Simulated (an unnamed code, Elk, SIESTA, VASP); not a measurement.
**HfO₂ (Fm-3m, 3 atoms in the cell) computed with different codes at matched settings**

Self-consistent single point.

```yaml
crystal:
  lattice:
    - [0.00000, 2.54178, 2.54178]
    - [2.54178, 0.00000, 2.54178]
    - [2.54178, 2.54178, 0.00000]
  atoms:
    - { symbol: Hf, position: [0.00000, 0.00000, 0.00000] }
    - { symbol: O, position: [0.25000, 0.25000, 0.25000] }
    - { symbol: O, position: [0.75000, 0.75000, 0.75000] }
```

Shared settings, as the unnamed code writes them: kpoints.mp_grid.grid = 9 9 9; magnetization.spin_orbit = true; scf.occupations.method = fermi_dirac; scf.occupations.width = 0.02 eV. Potentials and cutoffs stand in the table.

| code | model | pressure (GPa) | gap on the mesh (eV) | cutoff |
|---|---|---|---|---|
| Elk | PBE, spin-orbit coupling in second variation, all-electron FP-LAPW, Elk's shipped species files, default APW+lo basis | – | 3.851 | default |
| unnamed code | PBE with spin-orbit coupling, default PAW files | 1.84 | 3.880 | default |
| SIESTA | GGA PBE with spin-orbit coupling, numerical atomic orbitals DZP, PseudoDojo PBE fully relativistic norm-conserving potentials (rewritten from UPF to PSML) | – | 3.700 | grid 400 Ry |
| VASP | PBE, spin-orbit coupling, VASP's PBE PAW potentials (set 64) | -7.62 | 3.880 | 400 eV |

A dash marks a value that a program does not give, or that is left out as unsure.

Gaps are read on the mesh.

The spread over the programs that give each value: gap on the mesh within 0.180 eV.

SIESTA uses small atom-centred bases, whose incompleteness enters pressures, forces and empty levels differently from a plane-wave cutoff. Elk treats all electrons, but the usual bases taken here (sphere radii, linearisation, local orbitals, empty states) were not tested for convergence, so the values are no reference for the others. In the gap, SIESTA (by 0.180) lies more than 0.12 eV from the median of the plane-wave programs.

VASP's run is marked for a possible Pulay error in its stress at this cutoff; no cutoff test was made.

The starting cell has typed, rounded lattice constants, without a prior relaxation at this level. Its lattice was rescaled by a random factor within 2.5 % of one.

Keys are those of the unnamed code.
